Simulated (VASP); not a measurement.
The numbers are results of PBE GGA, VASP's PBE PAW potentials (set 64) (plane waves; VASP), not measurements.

Input for VASP

### INCAR
```
EDIFFG = -0.03
EDIFF = 1E-5   ! SCF stop (eV)
SYSTEM = SiC, (111) planes slid
GGA = PE
LCHARG = F
NELM = 100   ! most electronic steps
LREAL = Auto   ! projection in real space or not
SIGMA = 0.05   ! width (eV)
SYMPREC = 1E-4
NELMIN = 4
IBRION = 2   ! conjugate gradients
ISMEAR = 0   ! Gaussian
LWAVE = T
ALGO = Normal   ! blocked Davidson
NSW = 0   ! most ionic steps
ENCUT = 450   ! plane-wave cut-off (eV)
LASPH = T
PREC = Normal
ISIF = 2
```

**KPOINTS**
```
Automatic mesh
0
Gamma
6 6 1
0 0 0
```

**POSCAR**
```
SiC, (111) planes slid
1
    3.0829860000     0.0000000000     0.0000000000
   -1.5414930000     2.6699440000     0.0000000000
    0.3853730000     0.2224950000    15.1034830000
Si C
6 6
Direct
 -0.0000170000  -0.0000080000   0.0001000000
  0.6388720000   0.3194360000   0.1667670000
  0.2777610000   0.6388810000   0.3334330000
 -0.0833500000  -0.0416750000   0.5001000000
  0.5555390000   0.2777690000   0.6667670000
  0.1944280000   0.5972140000   0.8334330000
 -0.0208500000  -0.0104250000   0.1251000000
  0.6180390000   0.3090190000   0.2917670000
  0.2569280000   0.6284640000   0.4584330000
 -0.1041830000  -0.0520920000   0.6251000000
  0.5347060000   0.2673530000   0.7917670000
  0.1735940000   0.5867970000   0.9584330000
```

POTCAR, in this order: Si C (PBE.64 set). Program: vasp_std.

Task: What will the output report for the number of irreducible k-points (NKPTS), largest plane-wave count, number of space-group operations, FFT grid (NGX, NGY, NGZ)?

Result: 
```json
{
  "number of irreducible k-points (NKPTS)": "13",
  "largest_plane_wave_count": "2713",
  "number_of_space_group_operations": "2",
  "FFT grid (NGX, NGY, NGZ)": "16 × 16 × 80"
}
```

The cell is a supercell, built from SiC (zinc blende).
